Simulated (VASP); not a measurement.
Output of a VASP run:

OSZICAR:
```
       N       E                     dE             d eps       ncg     rms          rms(c)
DAV:   1     0.457190331529E+03    0.45719E+03   -0.29171E+04  1680   0.157E+03
DAV:   2    -0.542943679989E+01   -0.46262E+03   -0.45418E+03  1837   0.385E+02
DAV:   3    -0.304237840931E+02   -0.24994E+02   -0.24805E+02  1904   0.758E+01
DAV:   4    -0.309650325199E+02   -0.54125E+00   -0.53890E+00  1845   0.106E+01
DAV:   5    -0.309780863807E+02   -0.13054E-01   -0.13043E-01  1950   0.143E+00    0.257E+01
DAV:   6    -0.297147708518E+02    0.12633E+01   -0.16878E+01  1672   0.209E+01    0.752E+00
DAV:   7    -0.293317054855E+02    0.38307E+00   -0.11083E+01  1655   0.148E+01    0.695E+00
DAV:   8    -0.289519453339E+02    0.37976E+00   -0.16817E+00  1867   0.652E+00    0.172E+00
DAV:   9    -0.289556368016E+02   -0.36915E-02   -0.15219E-01  1976   0.187E+00    0.958E-01
DAV:  10    -0.289509139936E+02    0.47228E-02   -0.33778E-02  1842   0.103E+00    0.128E-01
DAV:  11    -0.289511367408E+02   -0.22275E-03   -0.10402E-03  1819   0.178E-01    0.596E-02
DAV:  12    -0.289511192805E+02    0.17460E-04   -0.28666E-04  1914   0.938E-02    0.123E-02
DAV:  13    -0.289511306418E+02   -0.11361E-04   -0.38304E-05  1789   0.342E-02    0.124E-02
DAV:  14    -0.289511312280E+02   -0.58616E-06   -0.75187E-06  1848   0.152E-02    0.254E-03
DAV:  15    -0.289511313646E+02   -0.13666E-06   -0.28111E-07  1603   0.241E-03    0.213E-03
DAV:  16    -0.289511313407E+02    0.23963E-07   -0.99851E-08  1154   0.179E-03
   1 F= -.28951131E+02 E0= -.28951131E+02  d E =0.000000E+00
```

File OUTCAR:
```
------------------------ aborting loop because EDIFF is reached ----------------------------------------
  FORCE on cell =-STRESS in cart. coord.  units (eV):
  Direction    XX          YY          ZZ          XY          YZ          ZX
  --------------------------------------------------------------------------------------
  Total        0.0137081      0.0137081     -0.0467823      0.0000000     -0.0000000     -0.0000000
  in kB        0.1814497      0.1814498     -0.6192413      0.0000000     -0.0000000     -0.0000000
  external PRESSURE =      -0.0854473 kB  Pullay stress =       0.0000000 kB
  volume of cell :      121.04
      direct lattice vectors                 reciprocal lattice vectors
     1.640760585 -2.841881115  0.000000000     0.304736721 -0.175939802  0.000000000
     1.640760585  2.841881115  0.000000000     0.304736721  0.175939802  0.000000000
     0.000000000  0.000000000 12.979283551     0.000000000  0.000000000  0.077045855
  FREE ENERGIE OF THE ION-ELECTRON SYSTEM (eV)
  ---------------------------------------------------
  free  energy   TOTEN  =       -28.9511313407 eV

  energy  without entropy=      -28.9511313407  energy(sigma->0) =      -28.95113134

 total charge

# of ion       s       p       d       tot
------------------------------------------
    1        2.275   6.184   3.961  12.420
    2        2.275   6.184   3.961  12.420
    3        1.481   2.323   0.064   3.869
    4        1.481   2.323   0.064   3.869
    5        1.481   2.323   0.064   3.869
    6        1.481   2.323   0.064   3.869
--------------------------------------------------
tot         10.476  21.659   8.180  40.315

 Electric field gradients after diagonalization (V/A^2)
 (convention: |V_zz| > |V_xx| > |V_yy|)
----------------------------------------------------------------------
 ion       V_xx      V_yy      V_zz     asymmetry (V_yy - V_xx)/ V_zz
----------------------------------------------------------------------
   1      35.268    35.262   -70.530       0.000
   2      35.268    35.262   -70.530       0.000
   3      45.488    45.488   -90.975       0.000
   4      45.488    45.488   -90.975       0.000
   5      45.488    45.488   -90.975       0.000
   6      45.488    45.488   -90.975       0.000
```
(Selected blocks of OUTCAR.)

**POSCAR**
```
MoSe2
1
    1.6407605851    -2.8418811147     0.0000000000
    1.6407605851     2.8418811147     0.0000000000
    0.0000000000     0.0000000000    12.9792835506
Mo Se
2 4
Direct
  0.3333330000   0.6666670000   0.2500000000
  0.6666670000   0.3333330000   0.7500000000
  0.3333330000   0.6666670000   0.8791250114
  0.6666670000   0.3333330000   0.3791250114
  0.6666670000   0.3333330000   0.1208749886
  0.3333330000   0.6666670000   0.6208749886
```

Write an INCAR and KPOINTS that could have produced this output.

This is not unique; one that fits is the input of the run itself, vdW-DF-cx, plane waves, VASP's PBE PAW potentials (set 64).

File KPOINTS:
```
Automatic mesh
0
Gamma
9 9 2
0 0 0
```

### INCAR
```
# general
SYSTEM  =MoSe2
PREC    =Accurate
ENCUT   =520   # plane-wave cut-off (eV)
LREAL   =F   # projection in real space or not
LASPH   =T

# electronic loop
EDIFF   =1E-7   # SCF stop (eV)
NELM    =100   # most electronic steps
ALGO    =Normal   # blocked Davidson
LMAXMIX =4   # l cut-off of mixed one-centre charges

# smearing
ISMEAR  =-5   # tetrahedra, Bloechl

# functional
GGA     =CX
LUSE_VDW=T
AGGAC   =0.0

# ions
ISIF    =2   # forces and stress, cell fixed

# output
LWAVE   =F
LCHARG  =T
LORBIT  =11   # lm-projected
NEDOS   =601   # DOS grid

# other
LEFG    =T
```

POTCAR, in this order: Mo_sv Se (PBE.64 set). Program: vasp_std.

The compound is MoSe2 in the 2H layered structure. It was relaxed first.
